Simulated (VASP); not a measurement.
Input for VASP

INCAR:
```
SYSTEM = CdI2
PREC = Accurate
ENCUT = 400
EDIFF = 1E-6
NELM = 60
ALGO = Normal
LREAL = .FALSE.
LASPH = .TRUE.
ISMEAR = 0
SIGMA = 0.05
GGA = PE
LMAXMIX = 4
LWAVE = .FALSE.
LCHARG = .FALSE.
ISIF = 2
IMIX = 1
AMIX = 1.9
BMIX = 0.0001
```

**POSCAR**
```
CdI2
1
    2.1624000000    -3.7453870000     0.0000000000
    2.1624000000     3.7453870000     0.0000000000
    0.0000000000     0.0000000000     6.9972000000
Cd I
1 2
Direct
  0.0000000000   0.0000000000   0.0000000000
  0.3333330000   0.6666670000   0.2490000000
  0.6666670000   0.3333330000   0.7510000000
```

File KPOINTS:
```
Automatic mesh
0
Gamma
5 5 3
0 0 0
```

POTCAR, in this order: Cd I (PBE.64 set). Program: vasp_std.

Output

File standard output:
```
 POSCAR found type information on POSCAR CdI
 POSCAR found :  2 types and       3 ions
 Reading from existing POTCAR
 Reading from existing POTCAR
 LDA part: xc-table for (Slater+PW92), standard interpolation
 POSCAR, INCAR and KPOINTS ok, starting setup
 WAVECAR not read
 entering main loop
       N       E                     dE             d eps       ncg     rms          rms(c)
DAV:   1     0.140681429068E+03    0.14068E+03   -0.10058E+04   408   0.105E+03
DAV:   2     0.146874414588E+01   -0.13921E+03   -0.13716E+03   525   0.253E+02
DAV:   3    -0.576477774422E+01   -0.72335E+01   -0.72249E+01   449   0.604E+01
DAV:   4    -0.588047725817E+01   -0.11570E+00   -0.11569E+00   667   0.715E+00
DAV:   5    -0.588084151290E+01   -0.36425E-03   -0.36425E-03   493   0.383E-01    0.590E+00
DAV:   6    -0.125905196276E+02   -0.67097E+01   -0.45702E+01   412   0.600E+01    0.171E+01
DAV:   7    -0.353456299487E+03   -0.34087E+03   -0.29455E+03   696   0.258E+02    0.154E+02
DAV:   8    -0.772416065265E+04   -0.73707E+04   -0.76540E+04   752   0.114E+03    0.123E+03
DAV:   9    -0.201531175294E+05   -0.12429E+05   -0.13540E+05   736   0.206E+03    0.229E+03
DAV:  10    -0.402654069333E+05   -0.20112E+05   -0.24129E+05   816   0.174E+03    0.303E+03
DAV:  11    -0.605686624525E+05   -0.20303E+05   -0.27281E+05   783   0.314E+03    0.370E+03
DAV:  12    -0.864769647049E+05   -0.25908E+05   -0.37507E+05   816   0.248E+03    0.429E+03
DAV:  13    -0.109814190743E+06   -0.23337E+05   -0.38707E+05   776   0.411E+03    0.482E+03
DAV:  14    -0.137417691565E+06   -0.27604E+05   -0.48523E+05   816   0.316E+03    0.531E+03
DAV:  15    -0.161001719825E+06   -0.23584E+05   -0.48864E+05   808   0.481E+03    0.576E+03
DAV:  16    -0.187942229072E+06   -0.26941E+05   -0.57498E+05   816   0.363E+03    0.614E+03
DAV:  17    -0.209858946339E+06   -0.21917E+05   -0.56418E+05   800   0.547E+03    0.648E+03
DAV:  18    -0.234740673815E+06   -0.24882E+05   -0.64684E+05   816   0.414E+03    0.673E+03

 -----------------------------------------------------------------------------
|                                                                             |
|     EEEEEEE  RRRRRR   RRRRRR   OOOOOOO  RRRRRR      ###     ###     ###     |
|     E        R     R  R     R  O     O  R     R     ###     ###     ###     |
|     E        R     R  R     R  O     O  R     R     ###     ###     ###     |
|     EEEEE    RRRRRR   RRRRRR   O     O  RRRRRR       #       #       #      |
|     E        R   R    R   R    O     O  R   R                               |
|     E        R    R   R    R   O     O  R    R      ###     ###     ###     |
|     EEEEEEE  R     R  R     R  OOOOOOO  R     R     ###     ###     ###     |
|                                                                             |
|     ERROR FEXCP: supplied Exchange-correletion table                        |
|      is too small, maximal index : 3995                                     |
|                                                                             |
|       ---->  I REFUSE TO CONTINUE WITH THIS SICK JOB ... BYE!!! <----       |
|                                                                             |
 -----------------------------------------------------------------------------
```

Problem. Read the log: what went wrong, and how is it fixed?

Solution. The cause: simple mixing (IMIX = 1) with AMIX above 1 overshoots. VASP stops with an error: ERROR FEXCP: supplied Exchange-correletion table is too small, maximal index : 3995 ----> I REFUSE TO CONTINUE WITH THIS SICK JOB ... BYE!!! <---- To mend it, remove IMIX, remove AMIX, remove BMIX.

The mended run (PBE GGA, plane waves, VASP's PBE PAW potentials (set 64)) converges, and its OSZICAR ends with
```
   1 F= -.55170062E+01 E0= -.55170062E+01  d E =-.302269E-11
```

The compound is CdI2 in the 1T layered structure. The cell was not relaxed at this level.
